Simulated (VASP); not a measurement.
# Band edges against the vacuum: InAs(110), part 3 of 3

Where do the bulk band edges lie against the vacuum outside InAs(110)?

VASP 6.6.1; r2SCAN; plane waves and PAW (In, As).

So far, gap on the k-mesh (eV): step 3 (band edges of the bulk) 0.0390.

### 5. Vacuum level and density of states (continued)

The electronic bands at the labelled points (eV, zero at the valence-band top; v1 is the highest filled band, c1 the lowest empty one):

```
          point     v4     v3     v2     v1    c1    c2    c3    c4
              Γ  -0.24  -0.19  -0.08   0.00  0.63  1.38  1.86  1.98
0.54 of the way  -1.16  -1.00  -0.78  -0.45  1.97  2.11  2.26  2.54
              X  -1.43  -1.18  -1.00  -0.85  1.33  1.39  2.25  2.26
0.54 of the way  -1.21  -1.16  -0.88  -0.79  1.63  1.73  2.27  2.34
              S  -1.13  -1.02  -0.75  -0.71  1.23  1.69  1.72  2.61
0.46 of the way  -0.96  -0.93  -0.69  -0.67  2.15  2.29  2.31  2.59
              Y  -0.88  -0.86  -0.75  -0.74  1.32  1.42  1.63  1.77
0.46 of the way  -0.52  -0.51  -0.45  -0.44  1.53  1.57  1.78  1.78
              Γ  -0.24  -0.19  -0.08   0.00  0.63  1.38  1.86  1.98
0.54 of the way  -0.96  -0.84  -0.61  -0.53  1.72  2.12  2.27  2.46
              S  -1.13  -1.02  -0.75  -0.71  1.23  1.69  1.72  2.61
```

Of the projections kept (In, As), the largest for each band there; the rest of the weight can lie on other orbitals:

```
point       v4       v3       v2       v1       c1       c2       c3       c4
    Γ  As 0.67  As 0.62  As 0.64  As 0.66  In 0.51  As 0.53  In 0.57  In 0.70
    X  As 0.54  As 0.54  As 0.61  As 0.61  In 0.85  In 0.86  In 0.78  In 0.68
    S  As 0.54  As 0.56  As 0.61  As 0.64  In 0.75  In 0.62  In 0.71  In 0.56
    Y  As 0.54  As 0.54  As 0.59  As 0.59  In 0.71  In 0.66  In 0.73  In 0.58
    Γ  As 0.67  As 0.62  As 0.64  As 0.66  In 0.51  As 0.53  In 0.57  In 0.70
    S  As 0.54  As 0.56  As 0.61  As 0.64  In 0.75  In 0.62  In 0.71  In 0.56
```

The planar average of the electrostatic potential oscillates, so the rows of the table below give means over windows of 2.22 Å about each position, cut where the curve ends. Its maxima inside the range that stand out by 2 % of the span (Å: eV): 8.9: -1.76, 11.2: 1.09, 13.4: 0.551, 15.6: 0.746, 17.8: 0.746, 19.9: 0.551, 22.1: 1.09, 24.5: -1.76. Its minima: 8.1: -4.41, 10.0: -5.97, 12.3: -5.58, 14.5: -5.64, 16.7: -5.61, 18.9: -5.64, 21.0: -5.58, 23.3: -5.97, 25.2: -4.41.

Zero at the Fermi level. Planar average of the electrostatic potential against height; means over each step:

```
height (Å)  planar average of the electrostatic potential (eV)
      1.11                                                4.96
      3.33                                                4.96
      5.55                                                4.79
      7.77                                               -1.46
      9.99                                               -3.52
     12.21                                               -2.64
     14.43                                               -2.76
     16.65                                               -2.71
     18.87                                               -2.75
     21.09                                               -2.65
     23.31                                               -3.47
     25.53                                               -1.58
     27.75                                                4.76
     29.97                                                4.96
     32.19                                                4.96
```

Density of states in the PAW spheres, an atom over height of the layer and energy from the Fermi level.

Ten even steps from '_' (0.00 states/eV) to '@' (1.18 states/eV), each cell a mean:
```
________________________________
________________________________
....__....__......____....__....
++--..----..::..::::..----..--++
**----============--======----**
++--++--==========--====--++--++
--==++==++==++++++++==++==++==--
::::==--==++========++==--==::::
..::------====----====------::..
....::::::::----::--::::::::....
________________________________
__....____________________....__
__::....__......__....__....::__
..--::..__::........::__..::--..
..++==....--::....::--....==++..
::##@@----@@****--@@@@----@@##::
____..____--::::..----____..____
________________________________
________________________________
________________________________
________________________________
________________________________
```
Columns: height of the layer (Å) from 7.7 to 25.6 (not evenly spaced); rows upwards: energy from the Fermi level (eV) from -7.9 to 0.5.

Valence density in the cb plane at fractional x = 0.000, with atoms of In and As within 0.2 Å of it. It is the smooth field of the valence electrons, not physical close to the nuclei.

Values in e/Å³, 9 rows by 16 columns, each cell a mean:
```
0.00 0.00 0.00 0.00 0.00 0.00 0.01 0.06 0.13 0.29 0.31 0.21 0.04 0.22 0.32 0.27
0.00 0.00 0.00 0.00 0.00 0.00 0.00 0.02 0.12 0.47 0.45 0.35 0.14 0.38 0.42 0.48
0.00 0.00 0.00 0.00 0.00 0.00 0.00 0.01 0.07 0.41 0.19 0.30 0.07 0.31 0.19 0.41
0.00 0.00 0.00 0.00 0.00 0.00 0.00 0.00 0.03 0.27 0.44 0.13 0.03 0.14 0.43 0.23
0.00 0.00 0.00 0.00 0.00 0.00 0.00 0.01 0.02 0.07 0.12 0.04 0.01 0.04 0.11 0.06
0.00 0.00 0.00 0.00 0.00 0.00 0.01 0.02 0.03 0.03 0.03 0.02 0.02 0.02 0.03 0.02
0.00 0.00 0.00 0.00 0.00 0.00 0.01 0.06 0.10 0.05 0.02 0.04 0.06 0.03 0.01 0.02
0.00 0.00 0.00 0.00 0.00 0.00 0.02 0.11 0.10 0.10 0.03 0.08 0.13 0.08 0.02 0.05
0.00 0.00 0.00 0.00 0.00 0.00 0.01 0.10 0.02 0.12 0.09 0.12 0.04 0.12 0.07 0.11
```
Columns run along c (16.0 Å, from fractional 0.00 to 0.48 of the cell), rows up along b (6.1 Å). Atoms in or near the plane, at fractional coordinates: In at (0.25, 0.06), In at (0.37, 0.99), As at (0.31, 0.73), As at (0.44, 0.74).

Electrostatic potential energy in the cb plane at fractional x = 0.000, with atoms of In and As within 0.2 Å of it. With pseudopotentials it is smooth inside the atoms' cores, unlike the true potential.

Values in eV, 9 rows by 16 columns, each cell a mean:
```
  5   5   5   5   4   4   3  -5 -22  -9  -3 -13 -32 -12  -4  -6
  5   5   5   5   4   4   4   2  -1 -15 -30  -6 -12  -8 -31 -14
  5   5   5   5   5   4   4   4   3 -19 -28  -5   2  -7 -28 -18
  5   5   5   5   5   5   4   4   4  -5 -17   1   4   1 -15  -3
  5   5   5   5   5   5   5   4   4   3   2   3   4   3   2   3
  5   5   5   5   5   5   5   4   3   3   3   4   4   4   3   4
  5   5   5   5   5   5   4   2  -5  -1   3   3   2   3   3   3
  5   5   5   5   5   4   4  -7 -28 -13   2  -3 -15  -2   3   1
  5   5   5   5   4   4   3 -12 -34 -18   1 -14 -33 -13   3  -5
```
Columns run along c (16.0 Å, from fractional 0.00 to 0.48 of the cell; values clipped at the 3rd and 97th percentile), rows up along b (6.1 Å). Atoms in or near the plane, at fractional coordinates: In at (0.25, 0.06), In at (0.37, 0.99), As at (0.31, 0.73), As at (0.44, 0.74).

The map of layer states is cut here 0.5 eV above the Fermi level, so it leaves out the states above that.

The vacuum level lies 5.10 eV above the highest filled level at the upper face; both faces agree, as the slab has next to no dipole.

The program found no field-free point at its default tolerance, but its printed level agrees with the flat part of the planar average.

### 6. Lining up bulk and slab

This step: band edges against the vacuum, r2SCAN; plane waves and PAW (VASP 6.6.1).

Derived from the runs above.

Numbers from this step:

```yaml
ionisation_energy: 5.088 eV
offset_spread: 0.006500 eV
bulk_gap: 0.03900 eV
slab_gap: 0.6262 eV
electron_affinity: 5.049 eV
buckling: 0.7547 Å
tilt: 30.42 degree
surface_energy_relaxed: 0.5810 J/m²
```

The averaged core potentials of the four middle atoms lie -3.221 eV from those of the bulk run. The bulk valence top (2.699 eV), moved by that offset, is taken from the upper vacuum level (4.566 eV).

### 7. What came out

```json
{"ionisation energy": "5.09 eV", "electron affinity": "5.05 eV", "buckling": "0.755 Å", "surface energy, relaxed": "0.581 J/m²"}
```

The bulk valence-band top lies 5.09 eV below the vacuum of InAs(110), and the conduction-band bottom 5.05 eV. The top layer buckles by 0.75 Å, a tilt of 30°, with As outermost, as the anion takes the dangling-bond electrons and the cation flattens towards sp². The surface costs 0.58 J/m². The bulk gap is nearly closed at this level, so the band order at the edges, and the affinity with it, are doubtful. The offsets of the four middle atoms spread by 0.01 eV; a shift common to all four would not show in it. One thickness was run. Semilocal band edges put the valence top too high and the gap too small. Spin-orbit coupling, left out here, would raise the valence top further. A relaxation stopped short of its threshold, at a residual force of 0.05 eV/Å, so the energy of that state, where it is used, is an upper bound.

Wall times in the study that this comes from, which may hold more runs than are used here (VASP, r2SCAN, InAs), all on 4 MPI ranks of Intel Xeon Platinum 8488C (Sapphire Rapids), shared host:

| run | atoms | k-mesh | cutoff | wall time |
| --- | --- | --- | --- | --- |
| cell relaxation | 2 | 5×5×5 | 350 eV | 40 s |
| SCF | 2 | 12×12×12 | 320 eV | 19 s |
| SCF and bands | 18 | 6×4×1 | 320 eV | 16 min |

[Lines on the potential files, build, host, timing and source positions are cut from VASP's logs without a mark.]

[Logs are printed without paths, hosts, clocks, repeated set-up lines and the standing remarks that a program may print on its own settings, such as how far it seeks lower states.]

[Hosts, paths, dates, database ids (printed as entryN), source tags and the programs' standing remarks are cut or masked in the printed files.]

[Runs that stopped without an error message from VASP are left out.]

[In band tables of VASP the shares of atoms and orbitals are scaled to a sum of 1 inside the atoms' spheres.]
